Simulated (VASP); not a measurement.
These are PBE GGA, VASP's PBE PAW potentials (set 64) (plane waves; VASP) values and carry that method's errors.

Input for VASP

File KPOINTS:
```
Automatic mesh
0
Gamma
4 4 6
0 0 0
```

### INCAR
```
# general
SYSTEM   =  PbO2
PREC     =  Accurate
ENCUT    =  530   # plane-wave cut-off (eV)
LREAL    =  .False.
LASPH    =  .True.   # aspherical one-centre terms

# electronic loop
EDIFF    =  1E-6   # SCF stop (eV)
NELM     =  100
ALGO     =  Normal   # blocked Davidson
LMAXMIX  =  4   # l cut-off of mixed one-centre charges

# smearing
ISMEAR   =  0
SIGMA    =  0.05

# functional
GGA      =  PE

# ions
IBRION   =  2
NSW      =  60
ISIF     =  3
EDIFFG   =  -0.02

# output
LWAVE    =  .False.
LCHARG   =  .False.
```

File POSCAR:
```
PbO2
1.0
  5.0634071483   0.0000000000   0.0000000000
  0.0000000000   5.0634071483   0.0000000000
  0.0000000000   0.0000000000   3.4612665962
Pb O
2 4
Cartesian
  5.0634071483   5.0634071483   3.4612665962
  2.5317035741   2.5317035741   1.7306332981
  1.5569513654   1.5569513654   3.4612665962
  4.0886549395   0.9747522088   1.7306332981
  0.9747522088   4.0886549395   1.7306332981
  3.5064557829   3.5064557829   0.0000000000
```

POTCAR, in this order: Pb_d O (PBE.64 set). Program: vasp_std.

The resulting files:

**OSZICAR**
```
       N       E                     dE             d eps       ncg     rms          rms(c)
DAV:   1     0.684956771666E+03    0.68496E+03   -0.26785E+04  1488   0.204E+03
DAV:   2     0.558921917515E+02   -0.62906E+03   -0.60795E+03  1656   0.548E+02
DAV:   3    -0.337374930030E+02   -0.89630E+02   -0.87656E+02  1922   0.228E+02
DAV:   4    -0.373467331009E+02   -0.36092E+01   -0.35945E+01  1800   0.498E+01
DAV:   5    -0.375059273853E+02   -0.15919E+00   -0.15917E+00  2121   0.975E+00    0.139E+01
DAV:   6    -0.319123567553E+02    0.55936E+01   -0.26540E+01  2275   0.557E+01    0.474E+00
DAV:   7    -0.319051071051E+02    0.72497E-02   -0.17604E+00  1852   0.110E+01    0.277E+00
DAV:   8    -0.319000363656E+02    0.50707E-02   -0.48759E-01  2299   0.642E+00    0.120E+00
DAV:   9    -0.318708207341E+02    0.29216E-01   -0.12260E-01  2470   0.416E+00    0.138E-01
DAV:  10    -0.318726555764E+02   -0.18348E-02   -0.11119E-02  1628   0.626E-01    0.108E-01
DAV:  11    -0.318726169696E+02    0.38607E-04   -0.32524E-04  2364   0.204E-01    0.463E-02
DAV:  12    -0.318725959659E+02    0.21004E-04   -0.89999E-05  1964   0.623E-02    0.104E-02
DAV:  13    -0.318725963193E+02   -0.35347E-06   -0.56205E-06  1951   0.216E-02
   1 F= -.31872596E+02 E0= -.31872564E+02  d E =-.318726E+02
       N       E                     dE             d eps       ncg     rms          rms(c)
DAV:   1    -0.318744288753E+02   -0.18329E-02   -0.22342E-01  1502   0.344E+00    0.224E-01
DAV:   2    -0.318740116418E+02    0.41723E-03   -0.93414E-03  1905   0.904E-01    0.130E-01
DAV:   3    -0.318734054102E+02    0.60623E-03   -0.80987E-04  2227   0.383E-01    0.303E-02
DAV:   4    -0.318734021357E+02    0.32745E-05   -0.23069E-04  2202   0.119E-01    0.104E-02
DAV:   5    -0.318734004889E+02    0.16468E-05   -0.17282E-05  1897   0.513E-02    0.271E-03
DAV:   6    -0.318734004461E+02    0.42792E-07   -0.14129E-06  1152   0.148E-02
   2 F= -.31873400E+02 E0= -.31873368E+02  d E =-.804127E-03
       N       E                     dE             d eps       ncg     rms          rms(c)
DAV:   1    -0.318748666765E+02   -0.14662E-02   -0.26129E-01  1502   0.372E+00    0.242E-01
DAV:   2    -0.318743851462E+02    0.48153E-03   -0.10912E-02  1898   0.975E-01    0.140E-01
DAV:   3    -0.318736792533E+02    0.70589E-03   -0.93993E-04  2207   0.413E-01    0.329E-02
DAV:   4    -0.318736751771E+02    0.40762E-05   -0.26962E-04  2172   0.128E-01    0.112E-02
DAV:   5    -0.318736734177E+02    0.17594E-05   -0.21339E-05  1948   0.569E-02    0.302E-03
DAV:   6    -0.318736733050E+02    0.11271E-06   -0.17923E-06  1237   0.173E-02
   3 F= -.31873673E+02 E0= -.31873641E+02  d E =-.107699E-02
       N       E                     dE             d eps       ncg     rms          rms(c)
DAV:   1    -0.318791398224E+02   -0.54664E-02   -0.19532E-01  1904   0.631E+00    0.458E-01
DAV:   2    -0.318746018241E+02    0.45380E-02   -0.14157E-02  1991   0.142E+00    0.152E-01
DAV:   3    -0.318738014444E+02    0.80038E-03   -0.19616E-03  1954   0.972E-01    0.444E-02
DAV:   4    -0.318737482172E+02    0.53227E-04   -0.36061E-04  2331   0.280E-01    0.146E-02
DAV:   5    -0.318737411394E+02    0.70779E-05   -0.46459E-05  2126   0.789E-02    0.393E-03
DAV:   6    -0.318737402572E+02    0.88214E-06   -0.42355E-06  1513   0.518E-02
   4 F= -.31873740E+02 E0= -.31873707E+02  d E =-.669522E-04
```

File OUTCAR:
```
------------------------ aborting loop because EDIFF is reached ----------------------------------------
  FORCE on cell =-STRESS in cart. coord.  units (eV):
  Direction    XX          YY          ZZ          XY          YZ          ZX
  --------------------------------------------------------------------------------------
  Total       -0.0854656     -0.0854656     -0.1113828      0.0000000      0.0000000      0.0000000
  in kB       -1.5370123     -1.5370123     -2.0031077      0.0000000      0.0000000      0.0000000
  external PRESSURE =      -1.6923775 kB  Pullay stress =       0.0000000 kB
  volume of cell :       89.09
      direct lattice vectors                 reciprocal lattice vectors
     5.083350701 -0.000000000  0.000000000     0.196720639  0.000000000  0.000000000
     0.000000000  5.083350701  0.000000000     0.000000000  0.196720639  0.000000000
     0.000000000  0.000000000  3.447658834     0.000000000  0.000000000  0.290051901
 POSITION                                       TOTAL-FORCE (eV/Angst)
 -----------------------------------------------------------------------------------
      5.08335     -0.00000      0.00000         0.000000      0.000000      0.000000
      2.54168      2.54168      1.72383         0.000000      0.000000      0.000000
      1.56612      1.56612      0.00000        -0.005714     -0.005714      0.000000
      4.10779      0.97556      1.72383        -0.005714      0.005714     -0.000000
      0.97556      4.10779      1.72383         0.005714     -0.005714      0.000000
      3.51724      3.51724      3.44766         0.005714      0.005714     -0.000000
 -----------------------------------------------------------------------------------
    total drift:                                0.000000     -0.000000     -0.000000
  FREE ENERGIE OF THE ION-ELECTRON SYSTEM (eV)
  ---------------------------------------------------
  free  energy   TOTEN  =       -31.8737402572 eV

  energy  without entropy=      -31.8736729486  energy(sigma->0) =      -31.87370660

 reached required accuracy - stopping structural energy minimisation
```
(Selected blocks of OUTCAR.)

### CONTCAR
```
PbO2
   1.00000000000000
     5.0833507006204126   -0.0000000000000000    0.0000000000000000
     0.0000000000000000    5.0833507006204126    0.0000000000000000
     0.0000000000000000    0.0000000000000000    3.4476588338875613
  Pb              O
     2     4
Direct
     1.0000000000000000    0.0000000000000000    0.0000000000000000
     0.5000000000000000    0.5000000000000000    0.5000000000000000
     0.3080871494583495    0.3080871494583495    0.0000000000000000
     0.8080871494583496    0.1919128505416505    0.5000000000000000
     0.1919128505416505    0.8080871494583496    0.5000000000000000
     0.6919128505416504    0.6919128505416504    1.0000000000000000
```

OUTCAR:
```
 val. band max:        3.6463411453   @ k =   0.0000   0.0000   0.1667

 cond. band min:       3.8049536846   @ k =   0.0000   0.0000   0.0000


 Fermi energy:         3.7304715951

 k-point     1 :       0.0000    0.0000    0.0000
  band No.  band energies     occupation
      1     -14.2593      2.00000
      2     -14.2240      2.00000
      3     -12.6681      2.00000
      4     -12.6681      2.00000
      5     -11.7940      2.00000
      6     -11.6486      2.00000
      7     -11.6157      2.00000
      8     -11.6157      2.00000
      9     -11.4714      2.00000
     10     -11.3865      2.00000
     11     -11.3545      2.00000
     12     -11.3181      2.00000
     13     -11.3181      2.00000
     14      -9.4099      2.00000
     15      -4.1996      2.00000
     16       0.5531      2.00000
     17       0.5916      2.00000
     18       0.5916      2.00000
     19       1.3653      2.00000
     20       1.8007      2.00000
     21       2.0072      2.00000
     22       2.9678      2.00000
     23       3.0745      2.00000
     24       3.0745      2.00000
     25       3.1652      2.00000
     26       3.1652      2.00000
     27       3.8050      0.03515
     28       7.5561      0.00000
     29       9.4433      0.00000
     30       9.4433      0.00000
     31      13.2324      0.00000

 k-point     2 :       0.2500    0.0000    0.0000
  band No.  band energies     occupation
      1     -14.1307      2.00000
      2     -14.1259      2.00000
      3     -13.0720      2.00000
      4     -12.9373      2.00000
      5     -11.6099      2.00000
      6     -11.6096      2.00000
      7     -11.5801      2.00000
      8     -11.4958      2.00000
      9     -11.4507      2.00000
     10     -11.3690      2.00000
     11     -11.3255      2.00000
     12     -11.3252      2.00000
     13     -11.1222      2.00000
     14      -9.6375      2.00000
     15      -3.8127      2.00000
     16      -0.9739      2.00000
     17       0.7494      2.00000
...
```

Unless said otherwise, spin-orbit coupling is left out, though it shifts the bands of the heavy elements here.

The compound is PbO2 in the rutile structure. This run relaxes it. The band edges printed are only the highest and lowest levels on the coarse 4×4×6 mesh. The true edges can lie between its points, so the small difference doesn't show that PBE opens a gap. Symmetry was kept, so distortions that lower it aren't found. The start is the result of an earlier pass.
